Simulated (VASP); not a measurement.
# Settings for CClF₃: dipole of a molecule

CClF₃, molecule in box, 5 atoms in the cell. PBE0; PAW potentials F, C, Cl (PBE set). VASP 6.6.1.

Wanted: dipole moment within 0.02 D; HOMO under the vacuum level within 0.05 eV; forces within 0.02 eV/Å.

Starting geometry: molecule relaxed first with PBE.

POSCAR:
```
CClF3
1.0
   12.4900000000      0.0000000000      0.0000000000
    0.0000000000     12.4900000000      0.0000000000
    0.0000000000      0.0000000000     12.4900000000
F C Cl
3 1 1
Direct
    0.5353466715      0.4834920443      0.5846786361
    0.4157992896      0.4431563981      0.4626871509
    0.5842007104      0.4003142328      0.4380644550
    0.5178188595      0.4758233112      0.4781507066
    0.5401381645      0.5996857672      0.4153213639
```

The series start from vacuum between images (Å): 10; correction: IDIPOL 4 with LDIPOL; Cutoff ENCUT (eV): 525; SCF threshold EDIFF (eV): 1e-6; ALGO: All; program: vasp_gam. Each series keeps the choices made before it, and each single choice may use up half of a tolerance.

## Vacuum between images (Å)

| Vacuum between images (Å) | Dipole moment (D) | HOMO under the vacuum level (eV) | Forces, largest deviation (eV/Å) | SCF iterations | Time (s) |
|---|---|---|---|---|---|
| 6 | 0.700 | 10.249 | 0.016 | 22 | 21 |
| 8 | 0.695 | 10.249 | 0.011 | 23 | 51 |
| 10 | 0.696 | 10.249 | 0.008 | 22 | 80 |
| 15 (reference) | 0.696 | 10.248 | 0.000 | 23 | 257 |

Chosen: 10, the loosest value from which every tighter one stays within half of the tolerance.

## Correction

| Correction | Dipole moment (D) | HOMO under the vacuum level (eV) | Forces, largest deviation (eV/Å) | SCF iterations |
|---|---|---|---|---|
| IDIPOL 4 with LDIPOL | 0.696 | 10.249 | 0.000 | 22 |
| IDIPOL 4 alone | 0.704 | 10.244 | 0.009 | 23 |
| IDIPOL 4, no DIPOL | 45.502 | 9.099 | 14.240 | 53 |

Chosen: IDIPOL 4 with LDIPOL.

## Cutoff ENCUT (eV)

| Cutoff ENCUT (eV) | Dipole moment (D) | HOMO under the vacuum level (eV) | Forces, largest deviation (eV/Å) | SCF iterations | Time (s) |
|---|---|---|---|---|---|
| 400 | 0.702 | 10.253 | 0.034 | 23 | 67 |
| 460 | 0.698 | 10.250 | 0.025 | 22 | 71 |
| 525 | 0.696 | 10.249 | 0.025 | 22 | 80 |
| 725 (reference) | 0.698 | 10.250 | 0.000 | 23 | 142 |

Chosen: 725; the next looser run is off by more than half of the tolerance, so convergence isn't shown beyond this value.

## SCF threshold EDIFF (eV)

| SCF threshold EDIFF (eV) | Dipole moment (D) | HOMO under the vacuum level (eV) | Forces, largest deviation (eV/Å) | SCF iterations |
|---|---|---|---|---|
| 0.0001 | 0.696 | 10.250 | 0.007 | 17 |
| 1e-5 | 0.698 | 10.250 | 0.005 | 20 |
| 1e-6 | 0.698 | 10.250 | 0.001 | 23 |
| 1e-7 (reference) | 0.698 | 10.250 | 0.000 | 26 |

Chosen: 0.0001.

## ALGO

| ALGO | Dipole moment (D) | HOMO under the vacuum level (eV) | Forces, largest deviation (eV/Å) | SCF iterations |
|---|---|---|---|---|
| All | 0.696 | 10.250 | 0.000 | 17 |
| Damped | 0.698 | 10.250 | 0.020 | 30 |
| Normal | 0.279 | 10.261 | 0.035 | 13 |

Chosen: All.

All of these runs have EDIFF = 0.0001, as chosen above, so part of the differences may be unfinished self-consistency.

## Program

| Program | Dipole moment (D) | HOMO under the vacuum level (eV) | Forces, largest deviation (eV/Å) | SCF iterations | Time (s) |
|---|---|---|---|---|---|
| vasp_gam | 0.696 | 10.250 | 0.000 | 17 | 104 |
| vasp_std | 0.696 | 10.250 | 0.005 | 17 | 121 |

Chosen: vasp_gam.

## All choices together

| Input | Dipole moment (D) | HOMO under the vacuum level (eV) | Forces, largest deviation (eV/Å) | Time (s) |
|---|---|---|---|---|
| program defaults, 6 A between images, energy correction only (naive) | 0.728 | 10.181 | 0.059 | 9.0 |
| chosen settings | 0.696 | 10.250 | 0.007 | 104 |
| reference settings throughout | 0.698 | 10.250 | 0.000 | 640 |

The chosen settings stay within the tolerance of the reference run, but the reference itself isn't shown to be converged in: Cutoff ENCUT (eV).

## The input

INCAR:
```
SYSTEM = CClF3
  PREC = Accurate
  ENCUT = 725
  EDIFF = 1E-4
  ISMEAR = 0
  SIGMA = 0.01
  LREAL = .False.
  LASPH = .True.
  ALGO = All
  NELM = 120
  LWAVE = .False.
  LCHARG = .False.
  GGA = PE
  LHFCALC = .True.
  AEXX = 0.25
  ISYM = 0
  PRECFOCK = Fast
  ISEARCH = 1
  HFRCUT = -1
  IDIPOL = 4
  DIPOL = 0.5 0.5 0.5
  LDIPOL = .True.
  LVHAR = .True.
```

KPOINTS:
```
Automatic mesh
0
Gamma
  1 1 1
  0 0 0
```

Commands:
```
cat potpaw_PBE.64/F/POTCAR potpaw_PBE.64/C/POTCAR potpaw_PBE.64/Cl/POTCAR > POTCAR
mpirun -np 4 vasp_gam > vasp.out
```

Limits: At EDIFF = 0.0001 the algorithms or programs end up to 20.9 times the tolerance apart, so a tighter threshold is safer.

The chosen input took VASP 6.6.1 104 s on 4 cores (AMD EPYC 7R43 (Zen 3)), a shared host.

## An input that fails: centre for the dipole at the corner of the box

It runs to its end, but against the unchanged starting input it is off by 266.107 D in the dipole moment, 1.388 eV in the HOMO under the vacuum level, 60.938 eV/Å in the forces.

Changes against the starting input:
```
- DIPOL = 0.5 0.5 0.5
+ DIPOL = 0.0 0.0 0.0
```
